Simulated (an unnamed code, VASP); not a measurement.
# P (twisted blue phosphorene bilayer, 87.80 deg): VASP beside the unnamed code, part 2 of 2

One calculation is typed for both programs; each brings its own data sets. How far apart do they land? The cell is taken from a series of runs on this material, whose earlier steps may have relaxed, scaled, displaced or heated it; both programs get it as it stands.

VASP 6.6.1 and the unnamed code.

So far: The starting structure; VASP: single point, PBE with D3(BJ), pair 1; the unnamed code: single point, PBE with D3(BJ), pair 1; Comparison.

## Step 5: unnamed code: single point, PBE with D3(BJ), pair 2

Level of this step: the unnamed code beside VASP: Kohn-Sham DFT, plane waves, PBE with D3(BJ) (unnamed code).

With cell and atoms fixed, the geometry can't cause a difference; cores, projectors, grids and the points listed under the comparison can.

The cell is taken from a series of runs on this material, whose earlier steps may have relaxed, scaled, displaced or heated it; both programs get it as it stands.

File input.yaml:

```yaml
crystal:
  lattice:
    - [11.8262, 0.0, 0.0]
    - [-5.9131, 10.24179, 0.0]
    - [0.0, 0.0, 17.96]
  atoms:
    - { symbol: P, position: [0.12924, 0.17929, 0.40163] }
    - { symbol: P, position: [0.18007, 0.05085, 0.33266] }
    - { symbol: P, position: [0.20361, 0.48704, 0.40207] }
    - { symbol: P, position: [0.25757, 0.36012, 0.33367] }
    - { symbol: P, position: [0.28427, 0.79733, 0.40206] }
    - { symbol: P, position: [0.33386, 0.66697, 0.33371] }
    - { symbol: P, position: [0.35911, 0.1024, 0.40218] }
    - { symbol: P, position: [0.41148, 0.97586, 0.33242] }
    - { symbol: P, position: [0.43701, 0.41144, 0.40282] }
    - { symbol: P, position: [0.48608, 0.28226, 0.33307] }
    - { symbol: P, position: [0.51378, 0.71672, 0.40207] }
    - { symbol: P, position: [0.56506, 0.58922, 0.33268] }
    - { symbol: P, position: [0.58922, 0.02572, 0.40262] }
    - { symbol: P, position: [0.64066, 0.89755, 0.33361] }
    - { symbol: P, position: [0.6672, 0.33359, 0.40047] }
    - { symbol: P, position: [0.71858, 0.20403, 0.33291] }
    - { symbol: P, position: [0.74401, 0.64167, 0.4024] }
    - { symbol: P, position: [0.79689, 0.51484, 0.33315] }
    - { symbol: P, position: [0.82148, 0.95021, 0.40162] }
    - { symbol: P, position: [0.87129, 0.82061, 0.33275] }
    - { symbol: P, position: [0.89828, 0.25686, 0.40213] }
    - { symbol: P, position: [0.94999, 0.12948, 0.33263] }
    - { symbol: P, position: [0.97523, 0.56375, 0.40282] }
    - { symbol: P, position: [0.02504, 0.43591, 0.33254] }
    - { symbol: P, position: [0.05068, 0.87161, 0.40171] }
    - { symbol: P, position: [0.10327, 0.74335, 0.33376] }
    - { symbol: P, position: [0.25655, 0.89705, 0.66598] }
    - { symbol: P, position: [0.20271, 0.71609, 0.59767] }
    - { symbol: P, position: [0.3329, 0.66657, 0.66617] }
    - { symbol: P, position: [0.28333, 0.48662, 0.59788] }
    - { symbol: P, position: [0.56408, 0.97542, 0.66724] }
    - { symbol: P, position: [0.51283, 0.79667, 0.59783] }
    - { symbol: P, position: [0.17919, 0.12892, 0.6671] }
    - { symbol: P, position: [0.12849, 0.94985, 0.59798] }
    - { symbol: P, position: [0.41081, 0.43542, 0.66736] }
    - { symbol: P, position: [0.35825, 0.25648, 0.5976] }
    - { symbol: P, position: [0.63994, 0.74282, 0.6661] }
    - { symbol: P, position: [0.58841, 0.56324, 0.59706] }
    - { symbol: P, position: [0.87042, 0.05026, 0.66698] }
    - { symbol: P, position: [0.82055, 0.871, 0.59794] }
    - { symbol: P, position: [0.48515, 0.20339, 0.66669] }
    - { symbol: P, position: [0.43615, 0.0251, 0.59695] }
    - { symbol: P, position: [0.71785, 0.51431, 0.66672] }
    - { symbol: P, position: [0.66633, 0.33315, 0.59931] }
    - { symbol: P, position: [0.94912, 0.82021, 0.66685] }
    - { symbol: P, position: [0.89753, 0.64104, 0.59744] }
    - { symbol: P, position: [0.79601, 0.28167, 0.6667] }
    - { symbol: P, position: [0.743, 0.10191, 0.59748] }
    - { symbol: P, position: [0.02411, 0.58871, 0.66718] }
    - { symbol: P, position: [0.97431, 0.41097, 0.59698] }
    - { symbol: P, position: [0.1023, 0.35951, 0.66613] }
    - { symbol: P, position: [0.04982, 0.1788, 0.59807] }
kpoints:
  mp_grid: { grid: [3, 3, 1] }
hamiltonian:
  xc: pbe
  dispersion: d3bj
scf:
  occupations: { method: fixed }
output:
  forces: true
  populations: true
  dos:
    method: { smearing: { sigma: 0.08 } }
    de: 0.1
    projected:
      site_lists:
        P: [P]
        layer_1: [0, 1, 2, 3, 4, 5, 6, 7, 8, 9, 10, 11, 12, 13, 14, 15, 16, 17, 18, 19, 20, 21, 22, 23, 24, 25]
        layer_2: [26, 27, 28, 29, 30, 31, 32, 33, 34, 35, 36, 37, 38, 39, 40, 41, 42, 43, 44, 45, 46, 47, 48, 49, 50, 51]
  eigenvalues: true
  write_density: true
  write_potential: true
  volumetric_format: npy
  elf: true
```

Started as:

```console
$ dft run input.yaml --threads 4 --pin off --max-ram 15872MiB --backend cpu --events-out ev --progress --plain --runs-dir out
```

Numbers of over 12 decimals in the logs are rounded to 6 here.

What it wrote:

```text
[...]
Crystal: 52 atoms, lattice volume = 2175.341 Å³
Basis set: ecut = 420 eV, 42517 PW (Γ), exchange–correlation on 160×160×250 points (8 copies of the dense FFT grid, shifted against one another)
Bands: 182, of which v1, the nominal top of the filled ones, is band 130 counted from 1 (129 counted from 0)
Symmetry: 1 space group operations
[...]
k-points: 5 of 9 (time reversal used)
[...]
k-point 2: bands = [... 126 lower, -0.1121, -0.0620, -0.0172, -0.0110, 1.4089, 1.4242, 1.7502, 1.7512, ... 48 higher]
  k-point 4: bands = [... 126 lower, -0.1121, -0.0624, -0.0172, -0.0108, 1.4091, 1.4242, 1.7501, 1.7511, ... 48 higher]
--- Löwdin populations: 52 sites ---
  site symbol       q [e]
     0      P      4.9217
     1      P      4.9161
     2      P      4.9218
     3      P      4.9164
     4      P      4.9219
     5      P      4.9152
     6      P      4.9224
     7      P      4.9173
[...]
48      P      4.9174
    49      P      4.9217
    50      P      4.9164
    51      P      4.9218
  spilling = 0.016170 (of n_electrons = 260.000000)
```

It took 2.5 min on 4 threads of Arm Neoverse V1, shared host; peak memory 6.9 GiB.

## Step 6: VASP: single point, PBE with D3(BJ), pair 2

The same cell, functional and mesh now go to VASP, with its own data sets.

File INCAR:

```
SYSTEM = P
PREC = Accurate
ENCUT = 400
EDIFF = 1E-06
NELM = 120
ISMEAR = 0
SIGMA = 0.01
LREAL = Auto
ALGO = Normal
GGA = PE
IVDW = 12
NBANDS = 168
LORBIT = 11
LWAVE = .FALSE.
LCHARG = .FALSE.
ISIF = 2
LASPH = .TRUE.
GGA_COMPAT = .FALSE.
EFERMI = MIDGAP
KPAR = 4
```

File POSCAR:

```
P
1.0
   11.8262000000      0.0000000000      0.0000000000
   -5.9131000000     10.2417900000      0.0000000000
    0.0000000000      0.0000000000     17.9600000000
P
52
Direct
    0.1292400000      0.1792900000      0.4016300000
    0.1800700000      0.0508500000      0.3326600000
    0.2036100000      0.4870400000      0.4020700000
    0.2575700000      0.3601200000      0.3336700000
    0.2842700000      0.7973300000      0.4020600000
    0.3338600000      0.6669700000      0.3337100000
    0.3591100000      0.1024000000      0.4021800000
    0.4114800000      0.9758600000      0.3324200000
    0.4370100000      0.4114400000      0.4028200000
    0.4860800000      0.2822600000      0.3330700000
    0.5137800000      0.7167200000      0.4020700000
    0.5650600000      0.5892200000      0.3326800000
    0.5892200000      0.0257200000      0.4026200000
    0.6406600000      0.8975500000      0.3336100000
    0.6672000000      0.3335900000      0.4004700000
    0.7185800000      0.2040300000      0.3329100000
    0.7440100000      0.6416700000      0.4024000000
    0.7968900000      0.5148400000      0.3331500000
    0.8214800000      0.9502100000      0.4016200000
    0.8712900000      0.8206100000      0.3327500000
    0.8982800000      0.2568600000      0.4021300000
    0.9499900000      0.1294800000      0.3326300000
    0.9752300000      0.5637500000      0.4028200000
    0.0250400000      0.4359100000      0.3325400000
    0.0506800000      0.8716100000      0.4017100000
    0.1032700000      0.7433500000      0.3337600000
    0.2565500000      0.8970500000      0.6659800000
    0.2027100000      0.7160900000      0.5976700000
    0.3329000000      0.6665700000      0.6661700000
    0.2833300000      0.4866200000      0.5978800000
    0.5640800000      0.9754200000      0.6672400000
    0.5128300000      0.7966700000      0.5978300000
    0.1791900000      0.1289200000      0.6671000000
    0.1284900000      0.9498500000      0.5979800000
    0.4108100000      0.4354200000      0.6673600000
    0.3582500000      0.2564800000      0.5976000000
    0.6399400000      0.7428200000      0.6661000000
    0.5884100000      0.5632400000      0.5970600000
    0.8704200000      0.0502600000      0.6669800000
    0.8205500000      0.8710000000      0.5979400000
    0.4851500000      0.2033900000      0.6666900000
    0.4361500000      0.0251000000      0.5969500000
    0.7178500000      0.5143100000      0.6667200000
    0.6663300000      0.3331500000      0.5993100000
    0.9491200000      0.8202100000      0.6668500000
    0.8975300000      0.6410400000      0.5974400000
    0.7960100000      0.2816700000      0.6667000000
    0.7430000000      0.1019100000      0.5974800000
    0.0241100000      0.5887100000      0.6671800000
    0.9743100000      0.4109700000      0.5969800000
    0.1023000000      0.3595100000      0.6661300000
    0.0498200000      0.1788000000      0.5980700000
```

File KPOINTS:

```
Automatic mesh
0
Gamma
3 3 1
0 0 0
```

PAW data sets: P (PBE family, release 64).

Started as:

```console
$ mpirun -np 8 vasp_std
```

What it wrote:

```text
[banner, memory and clock lines left out]
running    8 mpi-ranks, on    1 nodes
[...]
[... a notice as in an earlier step ...]

 LDA part: xc-table for (Slater+PW92), standard interpolation
 POSCAR, INCAR and KPOINTS ok, starting setup
[...]
entering main loop
       N       E                     dE             d eps       ncg     rms          rms(c)
DAV:   1     0.145629764540E+04    0.14563E+04   -0.81712E+04  1680   0.982E+02
DAV:   2    -0.938004186029E+02   -0.15501E+04   -0.14947E+04  2288   0.207E+02
DAV:   3    -0.273664990055E+03   -0.17986E+03   -0.17748E+03  2008   0.728E+01
DAV:   4    -0.280664334378E+03   -0.69993E+01   -0.69466E+01  2336   0.156E+01
[...]
DAV:  21    -0.278508039507E+03   -0.14404E-04   -0.66255E-07  1304   0.105E-03    0.237E-03
DAV:  22    -0.278508040606E+03   -0.10992E-05   -0.59333E-08  1056   0.557E-04    0.166E-03
DAV:  23    -0.278508041303E+03   -0.69709E-06   -0.35780E-08  1120   0.290E-04
   1 F= -.29183008E+03 E0= -.29183008E+03  d E =0.000000E+00
```

From OUTCAR (step 6):

```text
 Edisp (eV)  -13.32204

  Total     -13.19630   -13.19695    -3.31406     0.00060     0.01134    -0.00598
  in kB      -9.71931    -9.71979    -2.44087     0.00044     0.00835    -0.00440
  external pressure =       -7.29 kB  Pullay stress =        0.00 kB

 POSITION                                       TOTAL-FORCE (eV/Angst)
 -----------------------------------------------------------------------------------
      0.46826      1.83625      7.21327         0.003044      0.003381     -0.080106
      1.82886      0.52080      5.97457         0.002899     -0.002490      0.091335
     -0.47198      4.98816      7.22118        -0.000228      0.003837     -0.083680
      0.91665      3.68827      5.99271        -0.000827     -0.002291      0.085426
     -1.35286      8.16609      7.22100         0.002615     -0.001938     -0.086073
      0.00443      6.83097      5.99343        -0.004441     -0.000019      0.086522
      3.64141      1.04876      7.22315         0.000101     -0.000529     -0.088496
     -0.90411      9.99455      5.97026        -0.002027     -0.001594      0.094227
      2.73528      4.21388      7.23465        -0.002827      0.002380     -0.078818
      4.07945      2.89085      5.98194         0.005477     -0.001067      0.082119
      1.83803      7.34050      7.22118        -0.001057     -0.001726     -0.082452
      3.19840      6.03467      5.97493        -0.002037      0.002740      0.088376
      6.81615      0.26342      7.23106         0.002761     -0.000661     -0.080570
      2.26927      9.19252      5.99164         0.004287     -0.000240      0.084512
[...]
-----------------------------------------------------------------------------------
    total drift:                                0.000039      0.000895     -0.001013

  FREE ENERGIE OF THE ION-ELECTRON SYSTEM (eV)
  ---------------------------------------------------
  free  energy   TOTEN  =      -291.8300842412 eV

  energy  without entropy=     -291.8300842412  energy(sigma->0) =     -291.83008424

[... 2 parts as in an earlier step ...]

[... 1 further part left out ...]
[key lines of the parts left out:]
E-fermi :   0.2319
```

## Step 7: Differences

What differs besides the data sets and the points named for the pairs above, as far as they apply: fixed occupations in the unnamed code, narrow Gaussian smearing in VASP. Total energies have different zeros and are not compared.

The two programs side by side:

```
              quantity  unnamed  VASP  difference
gap on the k mesh (eV)   1.420  1.461      -0.041
```

Forces on 10 of the 52 atoms, those with the largest forces and the largest differences (eV/Å; atoms numbered as in POSCAR):

```
atom         unnamed x, y, z            VASP x, y, z
  P2    0.004, -0.003, 0.006    0.003, -0.002, 0.091
  P8   -0.002, -0.001, 0.008   -0.002, -0.002, 0.094
 P20    0.001, -0.001, 0.008     0.002, 0.000, 0.093
 P31   0.004, -0.001, -0.005   0.004, -0.002, -0.092
 P33    0.001, 0.005, -0.005    0.001, 0.004, -0.090
 P35  -0.004, -0.004, -0.004  -0.005, -0.004, -0.091
 P38    0.001, 0.001, -0.009     0.001, 0.001, 0.079
 P39   0.001, -0.001, -0.007    0.002, 0.000, -0.092
 P42    0.000, 0.002, -0.008     0.000, 0.002, 0.080
 P50    0.000, 0.002, -0.007     0.000, 0.001, 0.081
```

The forces differ by 49 meV/Å r.m.s., where the r.m.s. force is 0.003 eV/Å in the unnamed code and 0.049 eV/Å in VASP: the atoms lie near their places of rest in the unnamed code, so a percentage would say little (all taken over all components). A gap on the mesh is an upper bound, since the band edges may lie between its points. Where the cell holds vacuum, a pressure given here is an average over it and none of the material.

## Step 8: Outcome

```json
{
  "r.m.s. force difference (single point, PBE with D3(BJ), pair 1)": "49 meV/Å",
  "difference in gap on the k mesh (single point, PBE with D3(BJ), pair 1)": "-0.043 eV",
  "r.m.s. force difference (single point, PBE with D3(BJ), pair 2)": "49 meV/Å",
  "difference in gap on the k mesh (single point, PBE with D3(BJ), pair 2)": "-0.041 eV"
}
```

In words: The r.m.s. force difference is 49 meV/Å (single point, PBE with D3(BJ), pair 2), beyond the 12 meV/Å picked in this series as the mark of a large difference. What causes the difference of the single point, PBE with D3(BJ), pair 1 pair stays open here. What causes the difference of the single point, PBE with D3(BJ), pair 2 pair stays open here. Such differences can come from data sets, numerical settings and the points named under the comparisons, not from the functional's error against experiment.

[Lines on the potential files, build, host, timing and source positions are cut from VASP's logs without a mark.]

[Logs are printed without paths, hosts, clocks, repeated set-up lines and the standing remarks that a program may print on its own settings, such as how far it seeks lower states.]

[Hosts, paths, dates, database ids (printed as entryN), source tags and the programs' standing remarks are cut or masked in the printed files.]

[VASP runs that did not converge can be left out without a line of their own.]
